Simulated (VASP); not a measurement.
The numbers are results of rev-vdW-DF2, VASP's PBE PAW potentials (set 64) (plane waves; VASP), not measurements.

VASP ran on this input.

File POSCAR:
```
Sn
1
    0.0000000000     3.2353689174     3.2353689174
    3.2353689174     0.0000000000     3.2353689174
    3.2353689174     3.2353689174     0.0000000000
Sn
2
Direct
  0.0000000000   0.0000000000   0.0000000000
  0.2500000000   0.2500000000   0.2500000000
```

File KPOINTS:
```
Automatic mesh
0
Gamma
10 10 10
0 0 0
```

INCAR:
```
SYSTEM=Sn
PREC=Accurate; ENCUT=520; LREAL=.FALSE.
LASPH=.TRUE.
EDIFF=1E-7; NELM=100; ALGO=Normal
LMAXMIX=4
ISMEAR=1; SIGMA=0.1
GGA=MK; LUSE_VDW=.TRUE.; AGGAC=0.0
PARAM1=0.1234568; PARAM2=0.7114; ZAB_VDW=-1.8867
ISIF=2
LWAVE=.FALSE.; LCHARG=.FALSE.
```

POTCAR, in this order: Sn_d (PBE.64 set). Program: vasp_std.

Output

**OUTCAR**
```
 ion  position               nearest neighbor table
   1  0.000  0.000  0.000-   2 2.80   2 2.80   2 2.80   2 2.80
   2  0.250  0.250  0.250-   1 2.80   1 2.80   1 2.80   1 2.80
  LATTYP: Found a face centered cubic cell.
 ALAT       =     6.4707378348
 Subroutine PRICEL returns:
 Original cell was already a primitive cell.
 Subroutine GETGRP returns: Found 48 space group operations
The static configuration has the point symmetry T_d .
 The point group associated with its full space group is O_h .
The dynamic configuration has the point symmetry T_d .
 Subroutine INISYM returns: Found 48 space group operations
 Subroutine IBZKPT returns following result:
 Found     47 irreducible k-points:

 Following reciprocal coordinates:
            Coordinates               Weight
  0.000000  0.000000  0.000000      1.000000
  0.100000  0.000000  0.000000      8.000000
  0.200000  0.000000  0.000000      8.000000
  0.300000  0.000000  0.000000      8.000000
  0.400000  0.000000  0.000000      8.000000
  0.500000  0.000000  0.000000      4.000000
  0.100000  0.100000  0.000000      6.000000
  0.200000  0.100000  0.000000     24.000000
  0.300000  0.100000  0.000000     24.000000
  0.400000  0.100000  0.000000     24.000000
  0.500000  0.100000  0.000000     24.000000
 -0.400000  0.100000  0.000000     24.000000
 -0.300000  0.100000  0.000000     24.000000
 -0.200000  0.100000  0.000000     24.000000
 -0.100000  0.100000  0.000000     12.000000
  0.200000  0.200000  0.000000      6.000000
  0.300000  0.200000  0.000000     24.000000
  0.400000  0.200000  0.000000     24.000000
  0.500000  0.200000  0.000000     24.000000
 -0.400000  0.200000  0.000000     24.000000
 -0.300000  0.200000  0.000000     24.000000
 -0.200000  0.200000  0.000000     12.000000
  0.300000  0.300000  0.000000      6.000000
...
```

### OSZICAR
```
       N       E                     dE             d eps       ncg     rms          rms(c)
DAV:   1     0.212584567111E+03    0.21258E+03   -0.15130E+04  1694   0.226E+03
DAV:   2     0.180125378849E+02   -0.19457E+03   -0.19237E+03  1694   0.445E+02
DAV:   3    -0.137286660946E+01   -0.19385E+02   -0.19238E+02  1928   0.147E+02
DAV:   4    -0.199135611415E+01   -0.61849E+00   -0.61734E+00  1888   0.284E+01
DAV:   5    -0.201638060334E+01   -0.25024E-01   -0.25024E-01  2294   0.529E+00    0.314E+00
DAV:   6    -0.195654356309E+01    0.59837E-01   -0.37244E-02  1860   0.248E+00    0.181E+00
DAV:   7    -0.192525714570E+01    0.31286E-01   -0.65625E-02  1766   0.260E+00    0.168E-01
DAV:   8    -0.192631074481E+01   -0.10536E-02   -0.49023E-03  1862   0.890E-01    0.635E-02
DAV:   9    -0.192651928477E+01   -0.20854E-03   -0.27581E-04  2098   0.131E-01    0.194E-02
DAV:  10    -0.192651574002E+01    0.35447E-05   -0.27393E-05  2132   0.609E-02    0.487E-03
DAV:  11    -0.192651712099E+01   -0.13810E-05   -0.30795E-06  1722   0.128E-02    0.199E-03
DAV:  12    -0.192651737312E+01   -0.25213E-06   -0.13757E-07  1498   0.343E-03    0.680E-04
DAV:  13    -0.192651733688E+01    0.36236E-07   -0.22767E-08   898   0.202E-03
   1 F= -.19265173E+01 E0= -.19264538E+01  d E =-.190700E-03
```

**OUTCAR**
```
------------------------ aborting loop because EDIFF is reached ----------------------------------------
  FORCE on cell =-STRESS in cart. coord.  units (eV):
  Direction    XX          YY          ZZ          XY          YZ          ZX
  --------------------------------------------------------------------------------------
  Total        1.1288948      1.1288948      1.1288948      0.0000000      0.0000000      0.0000000
  in kB       26.7031587     26.7031587     26.7031587      0.0000000      0.0000000      0.0000000
  external PRESSURE =      26.7031587 kB  Pullay stress =       0.0000000 kB
  volume of cell :       67.73
      direct lattice vectors                 reciprocal lattice vectors
     0.000000000  3.235368917  3.235368917    -0.154541882  0.154541882  0.154541882
     3.235368917  0.000000000  3.235368917     0.154541882 -0.154541882  0.154541882
     3.235368917  3.235368917  0.000000000     0.154541882  0.154541882 -0.154541882
 POSITION                                       TOTAL-FORCE (eV/Angst)
 -----------------------------------------------------------------------------------
      0.00000      0.00000      0.00000        -0.000000     -0.000000     -0.000000
      1.61768      1.61768      1.61768         0.000000      0.000000      0.000000
 -----------------------------------------------------------------------------------
    total drift:                                0.000000      0.000000      0.000000
  FREE ENERGIE OF THE ION-ELECTRON SYSTEM (eV)
  ---------------------------------------------------
  free  energy   TOTEN  =        -1.9265173369 eV

  energy  without entropy=       -1.9263266368  energy(sigma->0) =       -1.92645377
```
(Selected blocks of OUTCAR.)

The compound is Sn in the diamond structure, grey tin, stable below 13 °C. This cell is one point of a volume scan, at 0.94 of the reference volume.
